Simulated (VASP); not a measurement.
# From one sheet to two: 1T-HfS2 monolayer, part 6 of 9

Aim: relax 1T-HfS2 monolayer, place its levels against the vacuum, then find how two sheets stack and bind.

VASP 6.6.1, plane waves and PAW; the level of theory is named at each step.

So far. Step 6 (The slab in a field, field 0.1): Energy at zero smearing: -65.99148 eV. Step 7 (With spin-orbit coupling): On this path the gap is indirect, 1.52 eV, with the valence top at Γ and the conduction bottom at M. The least direct gap is 2.27 eV.

### Step 8. A rigid stacking

This step: r2SCAN with rVV10; plane waves and PAW (Hf, S) (VASP 6.6.1).

System of this step: bilayer of 1T-HfS2 monolayer. The cell holds 6 atoms: 2 Hf and 4 S. Cell: a = 3.616 Å, b = 3.616 Å, c = 25.835 Å, α = 90.0°, β = 90.0°, γ = 120.0°. upper sheet same orientation, shifted by (0.00, 0.00). Vacuum lies along c.

Two rigid sheets are set at a typed distance in several high-symmetry stackings, to find where to start. The upper sheet is shifted or turned in the plane and never flipped over.

Contents of INCAR:

```
SYSTEM = HfS2
PREC = Normal
ENCUT = 350
EDIFF = 1E-05
NELM = 120
ISMEAR = 0
SIGMA = 0.03
LREAL = .FALSE.
ALGO = Normal
METAGGA = R2SCAN
LUSE_VDW = .TRUE.
IVDW_NL = 2
BPARAM = 11.95
CPARAM = 0.0093
LASPH = .TRUE.
NBANDS = 22
LORBIT = 11
LWAVE = .FALSE.
LCHARG = .FALSE.
KPAR = 4
IDIPOL = 3
LDIPOL = .TRUE.
DIPOL = 0.5 0.5 0.5
```

Contents of POSCAR:

```
HfS2
1.0
    3.6158916081      0.0000000000      0.0000000000
   -1.8079458040      3.1314539899      0.0000000000
    0.0000000000      0.0000000000     25.8354922768
Hf S
2 4
Direct
    0.0000000000      0.0000000000      0.3845048900
    0.0000000000      0.0000000000      0.6154951100
    0.3333333300      0.6666666700      0.3290047600
    0.6666666700      0.3333333300      0.4400050100
    0.3333333300      0.6666666700      0.5599949900
    0.6666666700      0.3333333300      0.6709952400
```

Contents of KPOINTS:

```
Automatic mesh
0
Gamma
12 12 1
0 0 0
```

PAW data sets: Hf and S (PBE family, release 64).

Launch:

```
$ mpirun -np 4 vasp_std
```

What it wrote:

```text
[banner, memory and clock lines left out]
running    4 mpi-ranks, on    1 nodes
 distrk:  each k-point on    1 cores,    4 groups
 distr:  one band on    1 cores,    1 groups

 POSCAR found type information on POSCAR HfS
 POSCAR found :  2 types and       6 ions
 [... a notice as in an earlier step ...]

 [... a notice as in an earlier step ...]

 LDA part: xc-table for (None), standard interpolation
 POSCAR, INCAR and KPOINTS ok, starting setup
 FFT: planning ... GRIDC
 FFT: planning ... GRID_SOFT
 FFT: planning ... GRID
 WAVECAR not read
 entering main loop
       N       E                     dE             d eps       ncg     rms          rms(c)
Total rVV10 correction in eV:      0.9016009    43.7812740
Total rVV10 correction in eV:      0.9016009    43.7812740
Total rVV10 correction in eV:      0.9016009    43.7812740
Total rVV10 correction in eV:      0.9016009    43.7812740
DAV:   1     0.999091655457E+02    0.99909E+02   -0.94654E+03   836   0.823E+02
DAV:   2    -0.113167811494E+03   -0.21308E+03   -0.20573E+03  1274   0.187E+02
DAV:   3    -0.138117703310E+03   -0.24950E+02   -0.24707E+02  1060   0.746E+01
DAV:   4    -0.138848492224E+03   -0.73079E+00   -0.72799E+00  1116   0.149E+01
DAV:   5    -0.138872233249E+03   -0.23741E-01   -0.23729E-01  1114   0.261E+00    0.205E+01
Total rVV10 correction in eV:      0.9265204    43.7827070
Total rVV10 correction in eV:      0.9265204    43.7827070
Total rVV10 correction in eV:      0.9265204    43.7827070
Total rVV10 correction in eV:      0.9265204    43.7827070
DAV:   6    -0.132193943437E+03    0.66783E+01   -0.88523E+00   992   0.136E+01    0.147E+01
Total rVV10 correction in eV:      0.9342429    43.7821464
Total rVV10 correction in eV:      0.9342429    43.7821464
Total rVV10 correction in eV:      0.9342429    43.7821464
Total rVV10 correction in eV:      0.9342429    43.7821464
DAV:   7    -0.132142559450E+03    0.51384E-01   -0.15643E+00  1210   0.580E+00    0.434E+00
Total rVV10 correction in eV:      0.9373080    43.7820952
Total rVV10 correction in eV:      0.9373080    43.7820952
Total rVV10 correction in eV:      0.9373080    43.7820952
Total rVV10 correction in eV:      0.9373080    43.7820952
DAV:   8    -0.132166260756E+03   -0.23701E-01   -0.11409E-01  1064   0.182E+00    0.170E+00
Total rVV10 correction in eV:      0.9402462    43.7820585
Total rVV10 correction in eV:      0.9402462    43.7820585
Total rVV10 correction in eV:      0.9402462    43.7820585
Total rVV10 correction in eV:      0.9402462    43.7820585
DAV:   9    -0.132170699401E+03   -0.44386E-02   -0.82731E-03  1210   0.489E-01    0.858E-01
Total rVV10 correction in eV:      0.9428942    43.7819907
Total rVV10 correction in eV:      0.9428942    43.7819907
Total rVV10 correction in eV:      0.9428942    43.7819907
Total rVV10 correction in eV:      0.9428942    43.7819907
DAV:  10    -0.132172377477E+03   -0.16781E-02   -0.17120E-03  1112   0.249E-01    0.248E-01
Total rVV10 correction in eV:      0.9444398    43.7818928
Total rVV10 correction in eV:      0.9444398    43.7818928
Total rVV10 correction in eV:      0.9444398    43.7818928
Total rVV10 correction in eV:      0.9444398    43.7818928
DAV:  11    -0.132173039835E+03   -0.66236E-03   -0.52667E-04  1114   0.131E-01    0.875E-02
Total rVV10 correction in eV:      0.9452002    43.7817751
Total rVV10 correction in eV:      0.9452002    43.7817751
Total rVV10 correction in eV:      0.9452002    43.7817751
Total rVV10 correction in eV:      0.9452002    43.7817751
DAV:  12    -0.132173400217E+03   -0.36038E-03   -0.12482E-04  1018   0.628E-02    0.590E-02
Total rVV10 correction in eV:      0.9460174    43.7816043
Total rVV10 correction in eV:      0.9460174    43.7816043
Total rVV10 correction in eV:      0.9460174    43.7816043
Total rVV10 correction in eV:      0.9460174    43.7816043
DAV:  13    -0.132173772711E+03   -0.37249E-03   -0.13446E-04   974   0.600E-02    0.242E-02
Total rVV10 correction in eV:      0.9462731    43.7815271
Total rVV10 correction in eV:      0.9462731    43.7815271
Total rVV10 correction in eV:      0.9462731    43.7815271
Total rVV10 correction in eV:      0.9462731    43.7815271
DAV:  14    -0.132173918408E+03   -0.14570E-03   -0.12750E-05   704   0.210E-02    0.174E-02
Total rVV10 correction in eV:      0.9467798    43.7813479
Total rVV10 correction in eV:      0.9467798    43.7813479
Total rVV10 correction in eV:      0.9467798    43.7813479
Total rVV10 correction in eV:      0.9467798    43.7813479
DAV:  15    -0.132174240774E+03   -0.32237E-03   -0.61840E-05   870   0.492E-02    0.151E-02
Total rVV10 correction in eV:      0.9470850    43.7812713
Total rVV10 correction in eV:      0.9470850    43.7812713
Total rVV10 correction in eV:      0.9470850    43.7812713
Total rVV10 correction in eV:      0.9470850    43.7812713
DAV:  16    -0.132174411390E+03   -0.17062E-03   -0.27672E-05   916   0.360E-02    0.156E-02
Total rVV10 correction in eV:      0.9471155    43.7812662
Total rVV10 correction in eV:      0.9471155    43.7812662
Total rVV10 correction in eV:      0.9471155    43.7812662
Total rVV10 correction in eV:      0.9471155    43.7812662
DAV:  17    -0.132174444628E+03   -0.33238E-04   -0.23005E-06   538   0.119E-02    0.931E-03
Total rVV10 correction in eV:      0.9472225    43.7812649
Total rVV10 correction in eV:      0.9472225    43.7812649
Total rVV10 correction in eV:      0.9472225    43.7812649
Total rVV10 correction in eV:      0.9472225    43.7812649
DAV:  18    -0.132174622342E+03   -0.17771E-03   -0.60156E-05   874   0.375E-02    0.877E-03
Total rVV10 correction in eV:      0.9472219    43.7812649
Total rVV10 correction in eV:      0.9472219    43.7812649
Total rVV10 correction in eV:      0.9472219    43.7812649
Total rVV10 correction in eV:      0.9472219    43.7812649
DAV:  19    -0.132174624568E+03   -0.22260E-05   -0.21582E-06   556   0.945E-03
Total rVV10 correction in eV:      0.9471765    43.7812806
Total rVV10 correction in eV:      0.9471765    43.7812806
Total rVV10 correction in eV:      0.9471765    43.7812806
Total rVV10 correction in eV:      0.9471765    43.7812806
Total rVV10 correction in eV:      0.9472239    43.7812649
Total rVV10 correction in eV:      0.9472239    43.7812649
Total rVV10 correction in eV:      0.9472239    43.7812649
Total rVV10 correction in eV:      0.9472239    43.7812649
   1 F= -.13217462E+03 E0= -.13217462E+03  d E =-.512882E-15
```

The job ended after 86 s (4 MPI ranks of Intel Xeon Platinum 8488C (Sapphire Rapids), shared host; peak memory 1.5 GiB; 5.7 min of CPU time).

Parts of OUTCAR (step 8):

```text
   k-points           NKPTS =     19   k-points in BZ     NKDIM =     19   number of bands    NBANDS=     22

   ENCUT  =  350.0 eV  25.72 Ry    5.07 a.u.   5.52  5.52 39.41*2*pi/ulx,y,z

   NELECT =      32.0000    total number of electrons

 E-fermi :  -2.0869

 k-point     1 :       0.0000    0.0000    0.0000
  band No.  band energies     occupation
    ...
     12      -2.6799      2.00000
     13      -2.2978      2.00000
     14      -2.2978      2.00000
     15      -2.2424      2.00000
     16      -2.2424      2.00000
     17       0.0986      0.00000
     18       0.0987      0.00000
     19       0.1167      0.00000
     20       0.1167      0.00000
     21       0.9078      0.00000
    ...

  Total        0.0180155      0.0180155     -0.0737761      0.0000000      0.0000000      0.0000000
  in kB        0.0986684      0.0986684     -0.4040620      0.0000000      0.0000000      0.0000000
  external PRESSURE =      -0.0689084 kB  Pullay stress =       0.0000000 kB

 POSITION                                       TOTAL-FORCE (eV/Angst)
 -----------------------------------------------------------------------------------
      0.00000      0.00000      9.93387        -0.000000     -0.000000      0.005822
      0.00000      0.00000     15.90162         0.000000      0.000000     -0.005822
     -0.00000      2.08764      8.50000        -0.000000      0.000000     -0.015785
      1.80795      1.04382     11.36775         0.000000      0.000000      0.037653
     -0.00000      2.08764     14.46775         0.000000     -0.000000     -0.037653
      1.80795      1.04382     17.33549         0.000000      0.000000      0.015785
 -----------------------------------------------------------------------------------
    total drift:                               -0.000000      0.000000      0.000000

  FREE ENERGIE OF THE ION-ELECTRON SYSTEM (eV)
  ---------------------------------------------------
  free  energy   TOTEN  =      -132.1746245680 eV

  energy  without entropy=     -132.1746245680  energy(sigma->0) =     -132.17462457

 vacuum level on the upper side and lower side of the slab         4.162         4.162

[... 2 parts as in an earlier step ...]

[... 14 further parts left out ...]
```

This step gave:

| Item | Value |
| --- | --- |
| electronic cycles | 19 |
| electrons | 32 |
| free energy (TOTEN) | -132.1746 eV |
| Fermi energy | -2.087 eV |
| gap on the k-mesh | 1.528 eV |
| least direct gap on the k-mesh | 2.341 eV |

Energy at zero smearing: -132.17462 eV.

### Step 9. A rigid stacking

INCAR is that of step 8.

Contents of POSCAR:

```
HfS2
1.0
    3.6158916081      0.0000000000      0.0000000000
   -1.8079458040      3.1314539899      0.0000000000
    0.0000000000      0.0000000000     25.8354922768
Hf S
2 4
Direct
    0.0000000000      0.0000000000      0.3845048900
    0.3333333300      0.6666666700      0.6154951100
    0.3333333300      0.6666666700      0.3290047600
    0.6666666700      0.3333333300      0.4400050100
    0.6666666700      0.3333333300      0.5599949900
    0.0000000000      1.0000000000      0.6709952400
```

KPOINTS is that of step 8.

Launch:

```
$ mpirun -np 4 vasp_std
```

What it wrote:

```text
[... set-up lines as in an earlier step ...]
 entering main loop
       N       E                     dE             d eps       ncg     rms          rms(c)
Total rVV10 correction in eV:      0.9025528    43.7812860
Total rVV10 correction in eV:      0.9025528    43.7812860
Total rVV10 correction in eV:      0.9025528    43.7812860
Total rVV10 correction in eV:      0.9025528    43.7812860
DAV:   1     0.100098443857E+03    0.10010E+03   -0.94738E+03   836   0.822E+02
DAV:   2    -0.112710800542E+03   -0.21281E+03   -0.20509E+03  1262   0.189E+02
DAV:   3    -0.138010760566E+03   -0.25300E+02   -0.25027E+02  1056   0.752E+01
DAV:   4    -0.138759653171E+03   -0.74889E+00   -0.74615E+00  1130   0.150E+01
DAV:   5    -0.138784860944E+03   -0.25208E-01   -0.25195E-01  1122   0.264E+00    0.206E+01
Total rVV10 correction in eV:      0.9281195    43.7825568
Total rVV10 correction in eV:      0.9281195    43.7825568
Total rVV10 correction in eV:      0.9281195    43.7825568
Total rVV10 correction in eV:      0.9281195    43.7825568
[...]
Total rVV10 correction in eV:      0.9512386    43.7812856
DAV:  18    -0.132036295288E+03   -0.25763E-04   -0.19292E-06   526   0.851E-03    0.147E-03
Total rVV10 correction in eV:      0.9512018    43.7813174
Total rVV10 correction in eV:      0.9512018    43.7813174
Total rVV10 correction in eV:      0.9512018    43.7813174
Total rVV10 correction in eV:      0.9512018    43.7813174
DAV:  19    -0.132036324105E+03   -0.28817E-04   -0.47986E-06   602   0.120E-02    0.723E-04
Total rVV10 correction in eV:      0.9511924    43.7813312
Total rVV10 correction in eV:      0.9511924    43.7813312
Total rVV10 correction in eV:      0.9511924    43.7813312
Total rVV10 correction in eV:      0.9511924    43.7813312
DAV:  20    -0.132036331561E+03   -0.74553E-05   -0.69107E-07   460   0.604E-03
Total rVV10 correction in eV:      0.9511938    43.7812980
Total rVV10 correction in eV:      0.9511938    43.7812980
Total rVV10 correction in eV:      0.9511938    43.7812980
Total rVV10 correction in eV:      0.9511938    43.7812980
Total rVV10 correction in eV:      0.9511911    43.7813127
Total rVV10 correction in eV:      0.9511911    43.7813127
Total rVV10 correction in eV:      0.9511911    43.7813127
Total rVV10 correction in eV:      0.9511911    43.7813127
   1 F= -.13203633E+03 E0= -.13203633E+03  d E =-.705027E-12
```

The job ended after 90 s (4 MPI ranks; peak memory 1.5 GiB; 5.9 min of CPU time).

Parts of OUTCAR (step 9):

```text
  Total       -0.0951744     -0.0951744      1.1921615     -0.0000000      0.0000000      0.0000000
  in kB       -0.5212578     -0.5212578      6.5293129     -0.0000000      0.0000000      0.0000000
  external PRESSURE =       1.8289324 kB  Pullay stress =       0.0000000 kB

 POSITION                                       TOTAL-FORCE (eV/Angst)
 -----------------------------------------------------------------------------------
      0.00000      0.00000      9.93387         0.000000      0.000000     -0.022831
     -0.00000      2.08764     15.90162         0.000000     -0.000000      0.022831
     -0.00000      2.08764      8.50000        -0.000000      0.000000     -0.012393
      1.80795      1.04382     11.36775        -0.000000      0.000000     -0.323629
      1.80795      1.04382     14.46775        -0.000000     -0.000000      0.323629
      0.00000      0.00000     17.33549         0.000000      0.000000      0.012393
 -----------------------------------------------------------------------------------
    total drift:                               -0.000011      0.000006     -0.000002

  FREE ENERGIE OF THE ION-ELECTRON SYSTEM (eV)
  ---------------------------------------------------
  free  energy   TOTEN  =      -132.0363315608 eV

  energy  without entropy=     -132.0363315608  energy(sigma->0) =     -132.03633156

[... 2 parts as in an earlier step ...]

[... 1 further part left out ...]
[key lines of the parts left out:]
E-fermi :  -2.0849
```

Energy at zero smearing: -132.03633 eV.

### Step 10. A rigid stacking

INCAR is that of step 9.

Contents of POSCAR:

```
HfS2
1.0
    3.6158916081      0.0000000000      0.0000000000
   -1.8079458040      3.1314539899      0.0000000000
    0.0000000000      0.0000000000     25.8354922768
Hf S
2 4
Direct
    0.0000000000      0.0000000000      0.3845048900
    0.6666666700      0.3333333300      0.6154951100
    0.3333333300      0.6666666700      0.3290047600
    0.6666666700      0.3333333300      0.4400050100
    1.0000000000      0.0000000000      0.5599949900
    0.3333333300      0.6666666700      0.6709952400
```

KPOINTS is that of step 9.

Launch:

```
$ mpirun -np 4 vasp_std
```

What it wrote:

```text
[... set-up lines as in an earlier step ...]
 entering main loop
       N       E                     dE             d eps       ncg     rms          rms(c)
Total rVV10 correction in eV:      0.9018761    43.7812874
Total rVV10 correction in eV:      0.9018761    43.7812874
Total rVV10 correction in eV:      0.9018761    43.7812874
Total rVV10 correction in eV:      0.9018761    43.7812874
DAV:   1     0.991651993547E+02    0.99165E+02   -0.94863E+03   836   0.823E+02
DAV:   2    -0.112676662634E+03   -0.21184E+03   -0.20524E+03  1262   0.189E+02
DAV:   3    -0.138083972667E+03   -0.25407E+02   -0.25165E+02  1052   0.753E+01
DAV:   4    -0.138834034906E+03   -0.75006E+00   -0.74754E+00  1112   0.153E+01
DAV:   5    -0.138860672580E+03   -0.26638E-01   -0.26623E-01  1128   0.281E+00    0.205E+01
Total rVV10 correction in eV:      0.9269539    43.7826176
Total rVV10 correction in eV:      0.9269539    43.7826176
Total rVV10 correction in eV:      0.9269539    43.7826176
Total rVV10 correction in eV:      0.9269539    43.7826176
[...]
Total rVV10 correction in eV:      0.9481868    43.7812719
DAV:  18    -0.132155107743E+03   -0.22722E-03   -0.74691E-05   894   0.406E-02    0.105E-02
Total rVV10 correction in eV:      0.9481759    43.7812730
Total rVV10 correction in eV:      0.9481759    43.7812730
Total rVV10 correction in eV:      0.9481759    43.7812730
Total rVV10 correction in eV:      0.9481759    43.7812730
DAV:  19    -0.132155120522E+03   -0.12779E-04   -0.25952E-06   568   0.120E-02    0.886E-03
Total rVV10 correction in eV:      0.9481754    43.7812752
Total rVV10 correction in eV:      0.9481754    43.7812752
Total rVV10 correction in eV:      0.9481754    43.7812752
Total rVV10 correction in eV:      0.9481754    43.7812752
DAV:  20    -0.132155126091E+03   -0.55687E-05   -0.69223E-07   478   0.719E-03
Total rVV10 correction in eV:      0.9481304    43.7812983
Total rVV10 correction in eV:      0.9481304    43.7812983
Total rVV10 correction in eV:      0.9481304    43.7812983
Total rVV10 correction in eV:      0.9481304    43.7812983
Total rVV10 correction in eV:      0.9481404    43.7813010
Total rVV10 correction in eV:      0.9481404    43.7813010
Total rVV10 correction in eV:      0.9481404    43.7813010
Total rVV10 correction in eV:      0.9481404    43.7813010
   1 F= -.13215513E+03 E0= -.13215513E+03  d E =-.845414E-14
```

The job ended after 90 s (4 MPI ranks; peak memory 1.5 GiB; 5.9 min of CPU time).

OUTCAR, selected parts (step 10):

```text
  Total        0.0720629      0.0720629      0.1026337      0.0000000      0.0000000      0.0000000
  in kB        0.3946793      0.3946793      0.5621112      0.0000000      0.0000000      0.0000000
  external PRESSURE =       0.4504899 kB  Pullay stress =       0.0000000 kB

 POSITION                                       TOTAL-FORCE (eV/Angst)
 -----------------------------------------------------------------------------------
      0.00000      0.00000      9.93387        -0.000000      0.000000     -0.005635
      1.80795      1.04382     15.90162         0.000000     -0.000000      0.005635
     -0.00000      2.08764      8.50000         0.000000     -0.000000     -0.010856
      1.80795      1.04382     11.36775        -0.000000     -0.000000     -0.009663
      0.00000      0.00000     14.46775        -0.000000      0.000000      0.009663
     -0.00000      2.08764     17.33549        -0.000000      0.000000      0.010856
 -----------------------------------------------------------------------------------
    total drift:                                0.000011     -0.000006      0.000002

  FREE ENERGIE OF THE ION-ELECTRON SYSTEM (eV)
  ---------------------------------------------------
  free  energy   TOTEN  =      -132.1551260907 eV

  energy  without entropy=     -132.1551260907  energy(sigma->0) =     -132.15512609

[... 2 parts as in an earlier step ...]

[... 1 further part left out ...]
[key lines of the parts left out:]
E-fermi :  -2.0860
```

Energy at zero smearing: -132.15513 eV.

(Continued in part 7 of 9.)

[Lines on the potential files, build, host, timing and source positions are cut from VASP's logs without a mark.]

[Logs are printed without paths, hosts, clocks, repeated set-up lines and the standing remarks that a program may print on its own settings, such as how far it seeks lower states.]

[Hosts, paths, dates, database ids (printed as entryN), source tags and the programs' standing remarks are cut or masked in the printed files.]

[Runs that stopped without an error message from VASP are left out.]

[In band tables of VASP the shares of atoms and orbitals are scaled to a sum of 1 inside the atoms' spheres.]
